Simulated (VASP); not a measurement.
OSZICAR of a VASP run on ZrSe₂ (1T layered):

OSZICAR:
```
       N       E                     dE             d eps       ncg     rms          rms(c)
DAV:   1     0.172166308758E+03    0.17217E+03   -0.11351E+04   896   0.131E+03
DAV:   2    -0.112279117138E+02   -0.18339E+03   -0.18174E+03  1192   0.298E+02
DAV:   3    -0.209601570586E+02   -0.97322E+01   -0.97151E+01  1552   0.647E+01
DAV:   4    -0.212835349422E+02   -0.32338E+00   -0.32332E+00  1232   0.931E+00
DAV:   5    -0.212876284071E+02   -0.40935E-02   -0.40934E-02  1392   0.995E-01    0.132E+01
DAV:   6    -0.196497193072E+02    0.16379E+01   -0.79095E+00  1080   0.146E+01    0.534E+00
DAV:   7    -0.195942218619E+02    0.55497E-01   -0.48726E-01  1192   0.419E+00    0.250E+00
DAV:   8    -0.195917185545E+02    0.25033E-02   -0.95236E-02  1256   0.195E+00    0.501E-01
DAV:   9    -0.195933460382E+02   -0.16275E-02   -0.88869E-03  1208   0.724E-01    0.231E-01
DAV:  10    -0.195936540893E+02   -0.30805E-03   -0.10995E-03  1304   0.269E-01    0.721E-02
DAV:  11    -0.195936681383E+02   -0.14049E-04   -0.64131E-05  1112   0.539E-02    0.242E-02
DAV:  12    -0.195936867448E+02   -0.18606E-04   -0.44362E-05  1128   0.416E-02    0.942E-03
DAV:  13    -0.195936899680E+02   -0.32233E-05   -0.30705E-06  1200   0.108E-02    0.262E-03
DAV:  14    -0.195936902718E+02   -0.30376E-06   -0.73064E-07   872   0.569E-03
   1 F= -.19593690E+02 E0= -.19593690E+02  d E =-.195937E+02
       N       E                     dE             d eps       ncg     rms          rms(c)
DAV:   1    -0.195946122636E+02   -0.92230E-03   -0.29086E-02   928   0.149E+00    0.220E-01
DAV:   2    -0.195939079222E+02    0.70434E-03   -0.28882E-03  1016   0.439E-01    0.797E-02
DAV:   3    -0.195937709152E+02    0.13701E-03   -0.42909E-04  1320   0.135E-01    0.250E-02
DAV:   4    -0.195937661639E+02    0.47513E-05   -0.60971E-05  1576   0.475E-02    0.214E-02
DAV:   5    -0.195937690408E+02   -0.28769E-05   -0.14012E-05  1632   0.216E-02    0.420E-03
DAV:   6    -0.195937685933E+02    0.44754E-06   -0.13584E-06   568   0.791E-03
   2 F= -.19593769E+02 E0= -.19593769E+02  d E =-.783215E-04
       N       E                     dE             d eps       ncg     rms          rms(c)
DAV:   1    -0.195937825143E+02   -0.13473E-04   -0.41236E-04   960   0.175E-01    0.266E-02
DAV:   2    -0.195937718222E+02    0.10692E-04   -0.41783E-05  1016   0.526E-02    0.977E-03
DAV:   3    -0.195937696908E+02    0.21315E-05   -0.64810E-06  1240   0.165E-02    0.307E-03
DAV:   4    -0.195937698382E+02   -0.14740E-06   -0.55730E-07   496   0.566E-03
   3 F= -.19593770E+02 E0= -.19593770E+02  d E =-.795664E-04
       N       E                     dE             d eps       ncg     rms          rms(c)
DAV:   1    -0.195941281796E+02   -0.35849E-03   -0.16885E-02   896   0.981E-01    0.883E-02
DAV:   2    -0.195939022838E+02    0.22590E-03   -0.10757E-03  1032   0.208E-01    0.430E-02
DAV:   3    -0.195938652898E+02    0.36994E-04   -0.80758E-05  1216   0.581E-02    0.193E-02
DAV:   4    -0.195938570216E+02    0.82681E-05   -0.27545E-05  1264   0.350E-02    0.553E-03
DAV:   5    -0.195938570706E+02   -0.48957E-07   -0.39878E-06   848   0.108E-02
   4 F= -.19593857E+02 E0= -.19593857E+02  d E =-.872324E-04
       N       E                     dE             d eps       ncg     rms          rms(c)
DAV:   1    -0.195939740334E+02   -0.11701E-03   -0.54663E-03   896   0.558E-01    0.500E-02
DAV:   2    -0.195939026071E+02    0.71426E-04   -0.33523E-04  1048   0.116E-01    0.242E-02
DAV:   3    -0.195938906140E+02    0.11993E-04   -0.26368E-05  1240   0.330E-02    0.109E-02
DAV:   4    -0.195938880873E+02    0.25267E-05   -0.86708E-06  1240   0.197E-02    0.323E-03
DAV:   5    -0.195938881367E+02   -0.49380E-07   -0.12698E-06   592   0.638E-03
   5 F= -.19593888E+02 E0= -.19593888E+02  d E =-.118299E-03
       N       E                     dE             d eps       ncg     rms          rms(c)
DAV:   1    -0.195942585397E+02   -0.37045E-03   -0.21770E-02   896   0.111E+00    0.100E-01
DAV:   2    -0.195939689667E+02    0.28957E-03   -0.13696E-03  1040   0.234E-01    0.487E-02
DAV:   3    -0.195939209603E+02    0.48006E-04   -0.10374E-04  1208   0.660E-02    0.219E-02
DAV:   4    -0.195939103673E+02    0.10593E-04   -0.35267E-05  1272   0.397E-02    0.637E-03
DAV:   5    -0.195939105623E+02   -0.19501E-06   -0.53957E-06   976   0.125E-02
   6 F= -.19593911E+02 E0= -.19593911E+02  d E =-.140724E-03
       N       E                     dE             d eps       ncg     rms          rms(c)
DAV:   1    -0.195942722517E+02   -0.36188E-03   -0.20285E-02   896   0.103E+00    0.101E-01
DAV:   2    -0.195940612492E+02    0.21100E-03   -0.14226E-03   984   0.281E-01    0.462E-02
DAV:   3    -0.195940175340E+02    0.43715E-04   -0.11577E-04  1368   0.689E-02    0.232E-02
DAV:   4    -0.195940114008E+02    0.61332E-05   -0.30986E-05  1352   0.309E-02    0.124E-02
DAV:   5    -0.195940116165E+02   -0.21567E-06   -0.97834E-06  1456   0.171E-02
   7 F= -.19594012E+02 E0= -.19594012E+02  d E =-.101054E-03
       N       E                     dE             d eps       ncg     rms          rms(c)
DAV:   1    -0.195966479362E+02   -0.26365E-02   -0.18177E-01   896   0.308E+00    0.307E-01
DAV:   2    -0.195947218024E+02    0.19261E-02   -0.12951E-02   984   0.849E-01    0.140E-01
DAV:   3    -0.195943222854E+02    0.39952E-03   -0.10223E-03  1368   0.205E-01    0.701E-02
DAV:   4    -0.195942671063E+02    0.55179E-04   -0.28703E-04  1360   0.944E-02    0.374E-02
DAV:   5    -0.195942751920E+02   -0.80858E-05   -0.84929E-05  1440   0.502E-02    0.217E-02
DAV:   6    -0.195942746132E+02    0.57882E-06   -0.13848E-05  1128   0.263E-02    0.428E-03
DAV:   7    -0.195942744601E+02    0.15314E-06   -0.21338E-06   528   0.951E-03
   8 F= -.19594274E+02 E0= -.19594274E+02  d E =-.363898E-03
```

**Question.** Which electronic solver shows in the log?

**Answer.** It is blocked Davidson (ALGO = Normal, or the opening steps of other solvers). The INCAR had ALGO = Normal.

**Question.** Can the final energy be trusted as converged?

**Answer.** The calculation finished and met its thresholds. It stopped with EDIFF = 1E-6, NELM = 100, NSW = 40 and EDIFFG = -0.02 after 8 ionic steps (PBE GGA, plane waves, VASP's PBE PAW potentials (set 64)). Without a dispersion term in the relaxation, distances and binding between the weakly bound layers, chains or molecules are unreliable, and so is what depends on them.

The compound is ZrSe2 in the 1T layered structure. This run relaxes it. Symmetry was kept, so distortions that lower it aren't found.
